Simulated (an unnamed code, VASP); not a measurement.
Hf2Pd2Se2Br2O3, level by level in two programs

```
CELL_PARAMETERS angstrom
3.72613 0.00000 0.00000
-1.86306 3.22692 0.00000
0.00000 0.00000 17.00867
ATOMIC_POSITIONS crystal
Hf 0.66667 0.33333 0.93385
Hf 0.33333 0.66667 0.06615
Pd 0.00000 0.00000 0.30298
Pd 0.00000 0.00000 0.69702
Se 0.33333 0.66667 0.22649
Se 0.66667 0.33333 0.77351
Br 0.66667 0.33333 0.39862
Br 0.33333 0.66667 0.60138
O 0.33333 0.66667 0.92689
O 0.66667 0.33333 0.07311
O 0.00000 0.00000 0.00000
```

The cell was built by a generator and needn't be a form met in nature.

Single points on this cell with VASP 6.6.1 and the unnamed code. Each row is one pair of runs. Alike in all rows: spin: off; k mesh: 8 × 8 × 2; smearing: fermi-dirac, width 0.05 eV; VASP's potentials, cutoff: VASP PAW PBE potentials, release 64 (Hf_pv, Pd, Se, Br, O), 520 eV.

```tsv
level	unnamed code's potentials, cutoff	gap on the k mesh at the Fermi level (eV), VASP	gap on the k mesh at the Fermi level (eV), the unnamed code	pressure (GPa), VASP	pressure (GPa), the unnamed code	largest component of the traceless stress (GPa), VASP	largest component of the traceless stress (GPa), the unnamed code
PBE	unnamed-code NC, 1240 eV	none	none	-0.8	0.0	0.17	0.02
PBE	SPMS NC, 1034 eV	none	none	-0.8	-0.3	0.17	0.15
PBE	unnamed-code PAW, 420 eV	none	none	-0.8	0.0	0.17	0.03
PBE	JTH PAW, 1380 eV	none	none	-0.8	-0.6	0.17	0.12
PBE	PseudoDojo standard (PBE files), 1170 eV	none	none	-0.8	-0.4	0.17	0.19
PBE	unnamed-code PAW earlier set, 900 eV	none	none	-0.8	0.0	0.17	0.02
```

Pressure (GPa): the two programs differ by at most 0.82; largest component of the traceless stress (GPa): the two programs differ by at most 0.156.

A gap of «none» marks a metal or a gap that the smearing closes.

Caveats: this functional lacks dispersion, which binds the layers, so the pressure and a relaxed spacing across them are unreliable (some rows).

Wall times: PBE single point in the unnamed code (6 runs), 3.1 to 19 s each on 8 threads. They ran on various Arm Neoverse and Intel Xeon processors. Each time covers all that its run computed. The hosts were shared, so the times are rough. The unnamed code was a development build.
